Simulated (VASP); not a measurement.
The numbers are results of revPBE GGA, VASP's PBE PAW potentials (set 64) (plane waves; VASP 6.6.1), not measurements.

VASP input:

### KPOINTS
```
kpoints
0
Gamma
  7 7 3
```

### POSCAR
```
HfS2
1
    1.8165907127    -3.1464271919     0.0000000000
    1.8165907127     3.1464271919     0.0000000000
    0.0000000000     0.0000000000     7.7330447558
Hf S
1 2
Direct
  0.0000000000   0.0000000000   0.0000000000
  0.3333330000   0.6666670000   0.1848365233
  0.6666670000   0.3333330000   0.8151634767
```

**INCAR**
```
! general
SYSTEM =HfS2
PREC   =Accurate
ENCUT  =520
LREAL  =F   ! projection in real space or not
LASPH  =T   ! aspherical one-centre terms

! electronic loop
EDIFF  =1E-7   ! SCF stop (eV)
NELM   =100   ! most electronic steps
ALGO   =Normal   ! blocked Davidson
LMAXMIX=6

! smearing
ISMEAR =0   ! Gaussian
SIGMA  =0.05

! functional
GGA    =RE   ! revPBE

! ions
IBRION =2   ! conjugate gradients
NSW    =30   ! most ionic steps
ISIF   =4   ! ions and shape, fixed volume
EDIFFG =-0.01

! output
LWAVE  =F
LCHARG =F
```

POTCAR, in this order: Hf_pv S (PBE.64 set). Program: vasp_std.

Output

File OSZICAR:
```
       N       E                     dE             d eps       ncg     rms          rms(c)
DAV:   1     0.104977857927E+03    0.10498E+03   -0.11042E+04   608   0.127E+03
DAV:   2    -0.163378301937E+02   -0.12132E+03   -0.11731E+03   748   0.250E+02
DAV:   3    -0.238046546906E+02   -0.74668E+01   -0.74462E+01   859   0.582E+01
DAV:   4    -0.239177858177E+02   -0.11313E+00   -0.11308E+00   825   0.798E+00
DAV:   5    -0.239210881476E+02   -0.33023E-02   -0.33020E-02   882   0.125E+00    0.499E+01
DAV:   6    -0.221878697818E+02    0.17332E+01   -0.55773E+00   705   0.120E+01    0.372E+01
DAV:   7    -0.221813824235E+02    0.64874E-02   -0.21656E+00   768   0.915E+00    0.396E+00
DAV:   8    -0.220904950168E+02    0.90887E-01   -0.46254E-01   684   0.415E+00    0.203E+00
DAV:   9    -0.220893608748E+02    0.11341E-02   -0.34142E-02   948   0.125E+00    0.106E+00
DAV:  10    -0.220892023592E+02    0.15852E-03   -0.39096E-03   799   0.347E-01    0.387E-01
DAV:  11    -0.220891301058E+02    0.72253E-04   -0.11622E-03   833   0.210E-01    0.247E-01
DAV:  12    -0.220890852275E+02    0.44878E-04   -0.96587E-05   834   0.717E-02    0.172E-01
DAV:  13    -0.220890682464E+02    0.16981E-04   -0.34045E-05   817   0.410E-02    0.228E-02
DAV:  14    -0.220890619535E+02    0.62929E-05   -0.76291E-06   852   0.218E-02    0.114E-02
DAV:  15    -0.220890617972E+02    0.15631E-06   -0.31969E-07   781   0.470E-03    0.433E-03
DAV:  16    -0.220890618321E+02   -0.34934E-07   -0.10962E-07   708   0.250E-03
   1 F= -.22089062E+02 E0= -.22089062E+02  d E =-.220891E+02
       N       E                     dE             d eps       ncg     rms          rms(c)
DAV:   1    -0.220991295787E+02   -0.10068E-01   -0.91679E-01   600   0.521E+00    0.122E+00
DAV:   2    -0.221006980803E+02   -0.15685E-02   -0.43466E-02   670   0.135E+00    0.697E-01
DAV:   3    -0.221002240277E+02    0.47405E-03   -0.20664E-03   817   0.297E-01    0.251E-01
DAV:   4    -0.221001203638E+02    0.10366E-03   -0.41070E-04   803   0.116E-01    0.970E-02
DAV:   5    -0.221000916784E+02    0.28685E-04   -0.48394E-05   782   0.407E-02    0.278E-02
DAV:   6    -0.221000813588E+02    0.10320E-04   -0.87907E-06   873   0.195E-02    0.167E-02
DAV:   7    -0.221000790912E+02    0.22676E-05   -0.32340E-06   860   0.104E-02    0.921E-03
DAV:   8    -0.221000785132E+02    0.57802E-06   -0.78108E-07   845   0.522E-03    0.137E-03
DAV:   9    -0.221000783000E+02    0.21314E-06   -0.32224E-07   821   0.353E-03    0.120E-03
DAV:  10    -0.221000783194E+02   -0.19377E-07   -0.28875E-08   573   0.125E-03
   2 F= -.22100078E+02 E0= -.22100078E+02  d E =-.110165E-01
       N       E                     dE             d eps       ncg     rms          rms(c)
DAV:   1    -0.221027285931E+02   -0.26503E-02   -0.12936E+00   600   0.619E+00    0.143E+00
DAV:   2    -0.221049542016E+02   -0.22256E-02   -0.61615E-02   628   0.160E+00    0.821E-01
DAV:   3    -0.221043235794E+02    0.63062E-03   -0.27617E-03   838   0.349E-01    0.295E-01
DAV:   4    -0.221041743763E+02    0.14920E-03   -0.57484E-04   775   0.137E-01    0.117E-01
DAV:   5    -0.221041363286E+02    0.38048E-04   -0.68266E-05   789   0.491E-02    0.338E-02
DAV:   6    -0.221041232403E+02    0.13088E-04   -0.12105E-05   866   0.232E-02    0.197E-02
DAV:   7    -0.221041203485E+02    0.28918E-05   -0.45053E-06   875   0.124E-02    0.114E-02
DAV:   8    -0.221041197132E+02    0.63534E-06   -0.89787E-07   831   0.570E-03    0.180E-03
DAV:   9    -0.221041194116E+02    0.30151E-06   -0.48178E-07   838   0.444E-03    0.138E-03
DAV:  10    -0.221041194388E+02   -0.27186E-07   -0.35037E-08   587   0.145E-03
   3 F= -.22104119E+02 E0= -.22104119E+02  d E =-.150576E-01
       N       E                     dE             d eps       ncg     rms          rms(c)
DAV:   1    -0.221185055905E+02   -0.14386E-01   -0.66021E-01   600   0.553E+00    0.933E-01
DAV:   2    -0.221099747752E+02    0.85308E-02   -0.31196E-02   761   0.125E+00    0.413E-01
DAV:   3    -0.221081533470E+02    0.18214E-02   -0.45708E-03   779   0.376E-01    0.199E-01
DAV:   4    -0.221075524597E+02    0.60089E-03   -0.72718E-04   826   0.161E-01    0.114E-01
DAV:   5    -0.221072395063E+02    0.31295E-03   -0.45486E-04   768   0.115E-01    0.470E-02
DAV:   6    -0.221071684490E+02    0.71057E-04   -0.64633E-05   866   0.484E-02    0.228E-02
DAV:   7    -0.221071497606E+02    0.18688E-04   -0.21336E-05   839   0.249E-02    0.122E-02
DAV:   8    -0.221071470823E+02    0.26783E-05   -0.45363E-06   852   0.143E-02    0.533E-03
DAV:   9    -0.221071471500E+02   -0.67718E-07   -0.27777E-07   777   0.482E-03
   4 F= -.22107147E+02 E0= -.22107147E+02  d E =-.302771E-02
       N       E                     dE             d eps       ncg     rms          rms(c)
DAV:   1    -0.221127229364E+02   -0.55759E-02   -0.29317E-01   600   0.369E+00    0.624E-01
DAV:   2    -0.221089335923E+02    0.37893E-02   -0.13800E-02   754   0.827E-01    0.277E-01
DAV:   3    -0.221081141243E+02    0.81947E-03   -0.20283E-03   780   0.249E-01    0.132E-01
DAV:   4    -0.221078557562E+02    0.25837E-03   -0.32172E-04   819   0.107E-01    0.758E-02
DAV:   5    -0.221077265701E+02    0.12919E-03   -0.19446E-04   761   0.756E-02    0.316E-02
DAV:   6    -0.221076995961E+02    0.26974E-04   -0.26595E-05   859   0.323E-02    0.154E-02
DAV:   7    -0.221076927795E+02    0.68166E-05   -0.88118E-06   825   0.166E-02    0.826E-03
DAV:   8    -0.221076918108E+02    0.96861E-06   -0.19871E-06   831   0.980E-03    0.329E-03
DAV:   9    -0.221076918863E+02   -0.75430E-07   -0.12378E-07   657   0.339E-03
   5 F= -.22107692E+02 E0= -.22107692E+02  d E =-.357245E-02
       N       E                     dE             d eps       ncg     rms          rms(c)
DAV:   1    -0.221077047772E+02   -0.12966E-04   -0.73991E-04   614   0.185E-01    0.316E-02
DAV:   2    -0.221076950689E+02    0.97083E-05   -0.35371E-05   761   0.415E-02    0.137E-02
DAV:   3    -0.221076932040E+02    0.18649E-05   -0.49855E-06   787   0.124E-02    0.665E-03
DAV:   4    -0.221076927233E+02    0.48073E-06   -0.79537E-07   789   0.526E-03    0.392E-03
DAV:   5    -0.221076924607E+02    0.26260E-06   -0.48116E-07   740   0.376E-03    0.158E-03
DAV:   6    -0.221076923699E+02    0.90784E-07   -0.51092E-08   531   0.157E-03
   6 F= -.22107692E+02 E0= -.22107692E+02  d E =-.357293E-02
       N       E                     dE             d eps       ncg     rms          rms(c)
DAV:   1    -0.221077121652E+02   -0.19704E-04   -0.52320E-03   614   0.390E-01    0.895E-02
DAV:   2    -0.221077242087E+02   -0.12044E-04   -0.24934E-04   628   0.101E-01    0.507E-02
DAV:   3    -0.221077225911E+02    0.16176E-05   -0.91773E-06   847   0.206E-02    0.201E-02
DAV:   4    -0.221077224560E+02    0.13514E-06   -0.23531E-06   754   0.857E-03    0.727E-03
DAV:   5    -0.221077225083E+02   -0.52329E-07   -0.22216E-07   655   0.302E-03
   7 F= -.22107723E+02 E0= -.22107723E+02  d E =-.301384E-04
```

### OUTCAR
```
------------------------ aborting loop because EDIFF is reached ----------------------------------------
  FORCE on cell =-STRESS in cart. coord.  units (eV):
  Direction    XX          YY          ZZ          XY          YZ          ZX
  --------------------------------------------------------------------------------------
  Total        0.0424440      0.0424440      0.0362765      0.0000000      0.0000000      0.0000000
  in kB        0.7692566      0.7692565      0.6574776      0.0000000      0.0000000      0.0000000
  external PRESSURE =       0.7319969 kB  Pullay stress =       0.0000000 kB
  volume of cell :       88.40
      direct lattice vectors                 reciprocal lattice vectors
     1.834447465 -3.177355959  0.000000000     0.272561635 -0.157363546 -0.000000000
     1.834447465  3.177355959 -0.000000000     0.272561635  0.157363546 -0.000000000
     0.000000000  0.000000000  7.583228621    -0.000000000  0.000000000  0.131869953
  FREE ENERGIE OF THE ION-ELECTRON SYSTEM (eV)
  ---------------------------------------------------
  free  energy   TOTEN  =       -22.1077225083 eV

  energy  without entropy=      -22.1077225083  energy(sigma->0) =      -22.10772251

 reached required accuracy - stopping structural energy minimisation
```
(Selected blocks of OUTCAR.)

File CONTCAR:
```
HfS2
   1.00000000000000
     1.8344474651252429   -3.1773559589695504    0.0000000000000000
     1.8344474651252429    3.1773559589695504   -0.0000000000000000
     0.0000000000000000    0.0000000000000000    7.5832286212505844
  Hf              S
     1     2
Direct
     0.0000000000000000    0.0000000000000000    1.0000000000000000
     0.3333330000000032    0.6666669999999968    0.1905490951716042
     0.6666669999999968    0.3333330000000032    0.8094509048283958
```

Without a dispersion term in the relaxation, distances and binding between the weakly bound layers, chains or molecules are unreliable, and so is what depends on them.

The compound is HfS2 in the 1T layered structure. This cell is one point of a volume scan, at 0.97 of the reference volume. Symmetry was kept, so distortions that lower it aren't found.
